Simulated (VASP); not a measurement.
# Sr7Zr8O24 (a cell with a defect) in VASP: single point with PBEsol

Aim: the single point of Sr7Zr8O24 (a cell with a defect) with PBEsol.

Everything below comes from runs of VASP 6.6.1. Logs are shortened: lines on timing, memory, paths and dates and some standing lists are left out, and cuts for length are marked.

### 1 The cell of the first run

The cell holds a defect, 39 atoms: a = 8.260 Å, b = 8.260 Å, c = 8.260 Å, α = 90.00°, β = 90.00°, γ = 90.00°.

### 2 Single point, PBEsol

File INCAR:

```
ALGO = Normal
EDIFF = 1E-6
ENCUT = 520
GGA = PS
GGA_COMPAT = F
ISIF = 2
ISMEAR = -1
ISYM = 0
LASPH = T
LCHARG = F
LREAL = Auto
LWAVE = F
NBANDS = 180
NELECT = 312.0
NELM = 120
PREC = Accurate
SIGMA = 0.05
```

File KPOINTS:

```
Automatic mesh
0
Gamma
  1 1 1
  0.25 0.25 0.25
```

File POSCAR:

```
Sr7Zr8O24
1.0
    8.2600000000      0.0000000000      0.0000000000
    0.0000000000      8.2600000000      0.0000000000
    0.0000000000      0.0000000000      8.2600000000
Sr Zr O
7 8 24
Direct
    0.0153390000      0.0008890000      0.9772500000
    0.0115200000      0.0007580000      0.4916820000
    0.9991970000      0.5005120000      0.0145640000
    0.9752640000      0.5007960000      0.5126480000
    0.5150110000      0.0003440000      0.9844470000
    0.5113060000      0.0013640000      0.4790850000
    0.4806560000      0.5011020000      0.0125850000
    0.2500130000      0.2521140000      0.2521440000
    0.2526910000      0.2526900000      0.7463970000
    0.2496690000      0.7497460000      0.2518280000
    0.2525060000      0.7486270000      0.7461030000
    0.7497170000      0.2522270000      0.2488730000
    0.7462500000      0.2520350000      0.7488680000
    0.7498060000      0.7489600000      0.2488290000
    0.7460540000      0.7490560000      0.7486590000
    0.2140660000      0.2782190000      0.9997970000
    0.2718920000      0.2007530000      0.4998950000
    0.2136100000      0.7229490000      0.9998090000
    0.2726350000      0.8003380000      0.5001090000
    0.7865680000      0.2100290000      0.0001230000
    0.7352450000      0.2714910000      0.5005750000
    0.7872610000      0.7908030000      0.0003330000
    0.7354420000      0.7289170000      0.5007300000
    0.9997020000      0.2921050000      0.2838330000
    0.9995060000      0.2080210000      0.7226890000
    0.9997020000      0.7084410000      0.2834280000
    0.9997360000      0.7933080000      0.7228600000
    0.4997770000      0.2088790000      0.2176960000
    0.4991720000      0.2769440000      0.8017300000
    0.4998250000      0.7910700000      0.2176710000
    0.4992460000      0.7244650000      0.8018490000
    0.2009980000      0.0002800000      0.2211700000
    0.2773970000      0.0008090000      0.7924430000
    0.2807940000      0.5004230000      0.2521570000
    0.2025020000      0.5006820000      0.7239190000
    0.7774700000      0.0004140000      0.2876120000
    0.6996430000      0.0004190000      0.7238040000
    0.7278180000      0.5002690000      0.1944570000
    0.7970520000      0.5005800000      0.7781190000
```

Potentials or basis: VASP PAW PBE potentials, release 64 (Sr_sv, Zr_sv, O).

Launch:

```sh
$ cat potpaw_PBE.64/Sr_sv/POTCAR potpaw_PBE.64/Zr_sv/POTCAR potpaw_PBE.64/O/POTCAR > POTCAR
$ mpirun -np 1 vasp_std > vasp.out
```

OUTCAR:

```text
EDIFF = 1E-6
   ENCUT = 520
   GGA = PS
   ISIF = 2
   ISMEAR = -1
   ISYM = 0
   LASPH = T
   LREAL = Auto
   NELECT = 312.0
   NELM = 120
   PREC = Accurate

 ion  position               nearest neighbor table
   1  0.015  0.001  0.977-  32 2.53  20 2.57  22 2.57  33 2.65  25 2.71  27 2.72  16 2.82  18 2.83
                            36 3.23  37 3.34   9 3.44  11 3.44  24 3.50  26 3.50  13 3.58  15 3.58
   2  0.012  0.001  0.492-  36 2.56  25 2.57  27 2.57  17 2.71  19 2.72  32 2.73  24 2.96  26 2.97
                            21 3.20  23 3.20  37 3.21  33 3.32  10 3.48   8 3.48  11 3.57   9 3.57
   3  0.999  0.501  0.015-  18 2.55  16 2.56  39 2.57  38 2.69  26 2.81  24 2.81  35 2.93  22 2.97
                            20 2.98  34 3.04  25 3.41  27 3.41  12 3.49  14 3.49   8 3.51  10 3.52
   4  0.975  0.501  0.513-  26 2.56  35 2.56  24 2.57  39 2.64  23 2.74  21 2.74  27 2.98  25 2.98
                            34 3.32  38 3.33  15 3.40  13 3.41  17 3.49  19 3.49  14 3.52  12 3.53
   5  0.515  0.000  0.984-  33 2.52  28 2.59  30 2.59  37 2.64  31 2.74  29 2.74  20 2.84  22 2.84
                            32 3.25  36 3.31  16 3.39  18 3.39  15 3.43  13 3.43  14 3.58  12 3.59
   6  0.511  0.001  0.479-  37 2.55  17 2.58  19 2.58  36 2.71  28 2.76  30 2.77  21 2.90  23 2.92
                            33 3.23  32 3.33  12 3.43  14 3.44  29 3.51  31 3.51   8 3.53  10 3.54
   7  0.481  0.501  0.013-  38 2.53  31 2.54  29 2.55  34 2.58  18 2.87  16 2.87  30 2.94  28 2.95
                            39 3.25  35 3.31  10 3.43   8 3.43  22 3.49  20 3.49  11 3.55   9 3.55
   8  0.250  0.252  0.252-  34 2.07  17 2.10  24 2.11  28 2.11  16 2.12  32 2.13   7 3.43   2 3.48
                             3 3.51   6 3.53   1 3.64   4 3.74   5 3.74
   9  0.253  0.253  0.746-  17 2.09  29 2.10  35 2.10  33 2.12  16 2.13  25 2.13   1 3.44   7 3.55
                             2 3.57   5 3.59   4 3.63   3 3.67   6 3.71
  10  0.250  0.750  0.252-  34 2.08  19 2.10  26 2.11  30 2.11  18 2.11  32 2.12   7 3.43   2 3.48
                             3 3.52   6 3.54   1 3.63   5 3.74   4 3.74
  11  0.253  0.749  0.746-  19 2.08  35 2.10  31 2.10  33 2.13  27 2.13  18 2.13   1 3.44   7 3.55
                             2 3.57   5 3.59   4 3.63   3 3.67   6 3.71
[... 15 lines left out ...]
  23  0.735  0.729  0.501-  15 2.06  14 2.09   4 2.74   6 2.92   2 3.20
  24  1.000  0.292  0.284-   8 2.11  12 2.11   4 2.57   3 2.81   2 2.96   1 3.50
  25  1.000  0.208  0.723-   9 2.13  13 2.13   2 2.57   1 2.71   4 2.98   3 3.41
  26  1.000  0.708  0.283-  10 2.11  14 2.11   4 2.56   3 2.81   2 2.97   1 3.50
  27  1.000  0.793  0.723-  11 2.13  15 2.14   2 2.57   1 2.72   4 2.98   3 3.41
  28  0.500  0.209  0.218-  12 2.11   8 2.11   5 2.59   6 2.76   7 2.95
  29  0.499  0.277  0.802-   9 2.10  13 2.10   7 2.55   5 2.74   6 3.51
  30  0.500  0.791  0.218-  14 2.11  10 2.11   5 2.59   6 2.77   7 2.94
  31  0.499  0.724  0.802-  15 2.10  11 2.10   7 2.54   5 2.74   6 3.51
  32  0.201  0.000  0.221-  10 2.12   8 2.13   1 2.53   2 2.73   5 3.25   6 3.33
  33  0.277  0.001  0.792-   9 2.12  11 2.13   5 2.52   1 2.65   6 3.23   2 3.32
  34  0.281  0.500  0.252-   8 2.07  10 2.08   7 2.58   3 3.04   4 3.32
  35  0.203  0.501  0.724-  11 2.10   9 2.10   4 2.56   3 2.93   7 3.31
  36  0.777  0.000  0.288-  14 2.11  12 2.12   2 2.56   6 2.71   1 3.23   5 3.31
  37  0.700  0.000  0.724-  15 2.12  13 2.12   6 2.55   5 2.64   2 3.21   1 3.34
  38  0.728  0.500  0.194-  12 2.11  14 2.11   7 2.53   3 2.69   4 3.33
  39  0.797  0.501  0.778-  15 2.11  13 2.11   3 2.57   4 2.64   7 3.25

IMPORTANT INFORMATION: All symmetrisations will be switched off!
NOSYMM: (Re-)initialisation of all symmetry stuff for point group C_1.

----------------------------------------------------------------------------------------

                                     Primitive cell

  volume of cell :     563.5600

  direct lattice vectors                    reciprocal lattice vectors
     8.260000000  0.000000000  0.000000000     0.121065375  0.000000000  0.000000000
     0.000000000  8.260000000  0.000000000     0.000000000  0.121065375  0.000000000
     0.000000000  0.000000000  8.260000000     0.000000000  0.000000000  0.121065375

  length of vectors
     8.260000000  8.260000000  8.260000000     0.121065375  0.121065375  0.121065375

  position of ions in fractional coordinates (direct lattice)
     0.015339000  0.000889000  0.977250000
     0.011520000  0.000758000  0.491682000
     0.999197000  0.500512000  0.014564000
     0.975264000  0.500796000  0.512648000
     0.515011000  0.000344000  0.984447000
     0.511306000  0.001364000  0.479085000
[... 31 lines left out ...]
     0.727818000  0.500269000  0.194457000
     0.797052000  0.500580000  0.778119000

  ion indices of the primitive-cell ions
   primitive index   ion index
                 1           1
                 2           2
                 3           3
                 4           4
                 5           5
                 6           6
[... 31 lines left out ...]
                38          38
                39          39

----------------------------------------------------------------------------------------

 KPOINTS: Automatic mesh

Automatic generation of k-mesh.
 Grid dimensions read from file:
 generate k-points for:    1    1    1

 Generating k-lattice:

  Cartesian coordinates                     Fractional coordinates (reciprocal lattice)
     0.121065375  0.000000000  0.000000000     1.000000000  0.000000000  0.000000000
     0.000000000  0.121065375  0.000000000     0.000000000  1.000000000  0.000000000
     0.000000000  0.000000000  0.121065375     0.000000000  0.000000000  1.000000000

  Length of vectors
     0.121065375  0.121065375  0.121065375

  Shift w.r.t. Gamma in fractional coordinates (k-lattice)
     0.250000000  0.250000000  0.250000000

 Subroutine IBZKPT returns following result:
 ===========================================

 Found      4 irreducible k-points:

 Following reciprocal coordinates:
            Coordinates               Weight
  0.250000  0.250000  0.250000      2.000000
 -0.250000  0.250000  0.250000      2.000000
 -0.250000 -0.250000  0.250000      2.000000
  0.250000 -0.250000  0.250000      2.000000
   k-points           NKPTS =      4   k-points in BZ     NKDIM =      4   number of bands    NBANDS=    180
   number of dos      NEDOS =    301   number of ions     NIONS =     39
   total plane-waves  NPLWV = 262144
   dimension x,y,z NGX =    64 NGY =   64 NGZ =   64
   dimension x,y,z NGXF=   128 NGYF=  128 NGZF=  128
   ions per type =               7   8  24
   NGX,Y,Z   is equivalent  to a cutoff of  12.88, 12.88, 12.88 a.u.
   NGXF,Y,Z  is equivalent  to a cutoff of  25.76, 25.76, 25.76 a.u.
 SYSTEM =  unknown system
   PREC   = accura    normal or accurate (medium, high low for compatibility)
   ISTART =      0    job   : 0-new  1-cont  2-samecut
   ICHARG =      2    charge: 1-file 2-atom 10-const
   ISPIN  =      1    spin polarized calculation?
   LNONCOLLINEAR =      F non collinear calculations
   LSORBIT =      F    spin-orbit coupling
   LASPH  =      T    aspherical Exc in radial PAW
   ENCUT  =  520.0 eV  38.22 Ry    6.18 a.u.  15.36 15.36 15.36*2*pi/ulx,y,z
   NELM   =    120;   NELMIN=  2; NELMDL= -5     # of ELM steps
   EDIFF  = 0.1E-05   stopping-criterion for ELM
   LREAL  =      T    real-space projection
   EDIFFG = 0.1E-04   stopping-criterion for IOM
   NSW    =      0    number of steps for IOM
   IBRION =     -1    ionic relax: 0-MD 1-quasi-New 2-CG
   NFREE  =      0    steps in history (QN), initial steepest desc. (CG)
   ISIF   =      2    stress and relaxation
   ISYM   =      0    0-nonsym 1-usesym 2-fastsym
   POTIM  = 0.5000    time-step for ionic-motion
   TEBEG  =    0.0;   TEEND  =   0.0 temperature during run
   PSTRESS=    0.0 pullay stress
   NELECT =     312.0000    total number of electrons
   NUPDOWN=      -1.0000    fix difference up-down
   EMIN   =  10.00;   EMAX   =-10.00  energy-range for DOS
   EFERMI =   0.00;   METHOD = LEGACY
   ISMEAR =    -1;   SIGMA  =   0.05  broadening in eV -4-tet -1-fermi 0-gaus
   EFERMI_NEDOS =   21; number of points for ismear=-14 and -15
   IALGO  =     38    algorithm
   IMIX   =      4    mixing-type and parameters
     AMIX     =   0.40;   BMIX     =  1.00
     AMIX_MAG =   1.60;   BMIX_MAG =  1.00
  volume/ion in A,a.u.               =      14.45        97.52
  Fermi-wavevector in a.u.,A,eV,Ry     =   1.344249  2.540262 24.585792  1.807005
  Thomas-Fermi vector in A             =   2.472258
   LORBIT       =      0    0 simple, 1 ext, 2 COOP (PROOUT), +10 PAW based schemes
   GGA     = PS    functional components
   LHFCALC =     F    Hartree Fock is set to
   AEXX    =    0.0000 exact exchange contribution
   IVDW    =     0    specifies the selected vdW correction
   LEPSILON=     F    determine dielectric tensor
   LRPA    =     F    only Hartree local field effects (RPA)
 non-spin polarized calculation
  energy-cutoff  :      520.00
  volume of cell :      563.56
 maximum number of plane-waves:     15180
 NGX is ok and might be reduce to    64
   NGX = 31   NGY = 31   NGZ = 31

 number of electron     312.0000045 magnetization

 Free energy of the ion-electron system (eV)
  ---------------------------------------------------
  ext. energy  EPLUGINS =         0.00000000
  ---------------------------------------------------
  free energy    TOTEN  =      -330.55867090 eV

  energy without entropy =     -330.55867090  energy(sigma->0) =     -330.55867090

 E-fermi :   4.2349     XC(G=0): -10.6721

 val. band max:        2.9702022461   @ k =  -0.2500  -0.2500   0.2500
 cond. band min:       7.0482213613   @ k =  -0.2500  -0.2500   0.2500
 fundamental gap:      4.0780191152
 Fermi energy:         4.2349255471

 k-point     1 :       0.2500    0.2500    0.2500
  band No.  band energies     occupation
      1     -43.9736      2.00000
      2     -43.9696      2.00000
      3     -43.9517      2.00000
      4     -43.9489      2.00000
      5     -43.9455      2.00000
      6     -43.9418      2.00000
[... 673 lines left out ...]
    167       8.2230      0.00000
    168       8.2557      0.00000
 [bands above 168 left out]

------------------------ aborting loop because EDIFF is reached ----------------------------------------

  FORCE on cell =-STRESS in cart. coord.  units (eV):
  Direction    XX          YY          ZZ          XY          YZ          ZX
  --------------------------------------------------------------------------------------
  -------------------------------------------------------------------------------------
  Total       -0.3668274     -0.5109837      1.8214751     -0.0541380     -0.0563797     -2.5880976
  in kB       -1.0428750     -1.4527052      5.1783771     -0.1539120     -0.1602851     -7.3578526
  external PRESSURE =       0.8942656 kB  Pullay stress =       0.0000000 kB

 VOLUME and BASIS-vectors are now :
 -----------------------------------------------------------------------------
  energy-cutoff  :      520.00
  volume of cell :      563.56
      direct lattice vectors                 reciprocal lattice vectors
     8.260000000  0.000000000  0.000000000     0.121065375  0.000000000  0.000000000
     0.000000000  8.260000000  0.000000000     0.000000000  0.121065375  0.000000000
     0.000000000  0.000000000  8.260000000     0.000000000  0.000000000  0.121065375

 POSITION                                       TOTAL-FORCE (eV/Angst)
 -----------------------------------------------------------------------------------
      0.12670      0.00734      8.07208        -0.001122     -0.015731      0.007875
      0.09516      0.00626      4.06129        -0.018189      0.005487     -0.012782
      8.25337      4.13423      0.12030        -0.015456      0.011692     -0.004758
      8.05568      4.13657      4.23447         0.012324     -0.011200      0.014474
      4.25399      0.00284      8.13153         0.005385      0.009317      0.006839
      4.22339      0.01127      3.95724         0.019756     -0.022445      0.002656
[... 31 lines left out ...]
      6.01178      4.13222      1.60621         0.010341      0.014924      0.005966
      6.58365      4.13479      6.42726        -0.015936     -0.010388      0.002098
 -----------------------------------------------------------------------------------
    total drift:                                0.001841      0.001416     -0.012530

  FREE ENERGIE OF THE ION-ELECTRON SYSTEM (eV)
  ---------------------------------------------------
  free  energy   TOTEN  =      -330.5586708979 eV

  energy  without entropy=     -330.5586708979  energy(sigma->0) =     -330.55867090
```

It took 29 min on 1 thread of Oxide Virtual Turin-like, shared host; peak memory 0.69 GiB.

What came out:

- Free energy: -330.5587 eV
- Largest force: 0.046 eV/Å

Forces in eV/Å, atoms in the order of the input:
```
Sr  -0.001 -0.016  0.008
Sr  -0.018  0.005 -0.013
Sr  -0.015  0.012 -0.005
Sr   0.012 -0.011  0.014
Sr   0.005  0.009  0.007
Sr   0.020 -0.022  0.003
Sr   0.007 -0.012  0.002
Zr  -0.009 -0.032 -0.013
Zr   0.003  0.015 -0.007
Zr   0.015 -0.009  0.014
Zr   0.006 -0.007  0.006
Zr   0.005 -0.004  0.015
Zr   0.012 -0.001  0.005
Zr  -0.002 -0.009  0.020
Zr   0.037  0.007  0.026
O   -0.006  0.002  0.007
O    0.009  0.019  0.020
O    0.026 -0.002  0.001
O   -0.021 -0.009 -0.013
O   -0.006  0.004 -0.002
O   -0.027  0.014 -0.010
O   -0.030 -0.008 -0.019
O   -0.011 -0.009 -0.029
O    0.001 -0.009 -0.031
O    0.013  0.006  0.011
O    0.007  0.007 -0.002
O   -0.004  0.000 -0.008
O   -0.007  0.012  0.019
O   -0.013  0.007 -0.028
O   -0.006  0.010 -0.009
O   -0.024 -0.007 -0.015
O    0.012  0.025  0.012
O   -0.007 -0.014 -0.016
O   -0.004  0.014  0.021
O    0.015 -0.004  0.007
O   -0.001 -0.005 -0.014
O    0.016  0.014  0.012
O    0.010  0.015  0.006
O   -0.016 -0.010  0.002
```

Caveat: the cell carries a net charge on a neutralising background, which shifts energy and pressure; the cell is charged against a uniform background, so pressure and absolute levels hang on convention; the PAW data sets were made with another functional, which shifts forces and pressure a little.
